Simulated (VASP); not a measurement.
OSZICAR of a VASP run on B:

File OSZICAR:
```
       N       E                     dE             d eps       ncg     rms           ort
SDA:   1    -0.279386664914E+00   -0.27939E+00    0.00000E+00     6   0.339E-07   0.000E+00
SDA:   2    -0.280402050348E+00   -0.10154E-02   -0.65892E-03     6   0.507E-03   0.806E-06
SDA:   3    -0.436386941706E+00   -0.15598E+00   -0.16483E+00     6   0.453E-01   0.245E-02
CGA:   4    -0.459220074833E+00   -0.22833E-01   -0.22804E-01     6   0.104E-01   0.405E-06
CGA:   5    -0.462842822713E+00   -0.36227E-02   -0.36272E-02     6   0.140E-02   0.487E-05
CGA:   6    -0.463334872360E+00   -0.49205E-03   -0.49246E-03     6   0.190E-03   0.817E-08
CGA:   7    -0.463404208527E+00   -0.69336E-04   -0.69338E-04     6   0.206E-04   0.137E-07
CGA:   8    -0.463412283121E+00   -0.80746E-05   -0.80724E-05     6   0.298E-05  -0.412E-07
CGA:   9    -0.463413632603E+00   -0.13495E-05   -0.13546E-05     6   0.874E-06   0.299E-07
CGA:  10    -0.463414299822E+00   -0.66722E-06   -0.66692E-06     6   0.794E-06   0.493E-08
CGA:  11    -0.463415455612E+00   -0.11558E-05   -0.11563E-05     6   0.204E-05  -0.427E-08
CGA:  12    -0.463419644338E+00   -0.41887E-05   -0.43523E-05     6   0.844E-05  -0.989E-07
CGA:  13    -0.463430235786E+00   -0.10591E-04   -0.10457E-04     6   0.161E-04   0.138E-05
CGA:  14    -0.463450153112E+00   -0.19917E-04   -0.14868E-04     6   0.100E-04   0.193E-05
CGA:  15    -0.463456226035E+00   -0.60729E-05   -0.60865E-05     6   0.355E-05   0.122E-05
CGA:  16    -0.463458245820E+00   -0.20198E-05   -0.21797E-05     6   0.183E-05   0.316E-06
CGA:  17    -0.463459258574E+00   -0.10128E-05   -0.10921E-05     6   0.918E-06   0.756E-07
CGA:  18    -0.463459719080E+00   -0.46051E-06   -0.47406E-06     6   0.407E-06   0.283E-07
   1 F= -.46353371E+00 E0= -.46353371E+00  d E =-.451308E-13  mag=     1.0000
```

Problem. Which electronic solver shows in the log?

Solution. It is steepest descent (the opening step of the all-band solvers) and then all-band conjugate gradients (ALGO = All or Conjugate). The INCAR had ALGO = All.

Problem. How was spin treated?

Solution. Collinear spin (ISPIN = 2): the summary line carries one mag value, 1.00 μB in the cell.

Problem. Can the final energy be trusted as converged?

Solution. The run converged. It stopped with EDIFF = 1E-6, NELM = 200 (PBE GGA with D3 dispersion (Becke-Johnson damping), plane waves, VASP's PBE PAW potentials (set 64)).

The cell is a free atom in a box. The total moment is imposed (NUPDOWN = 1) and fits boron's ground state, a doublet with one unpaired 2p electron.
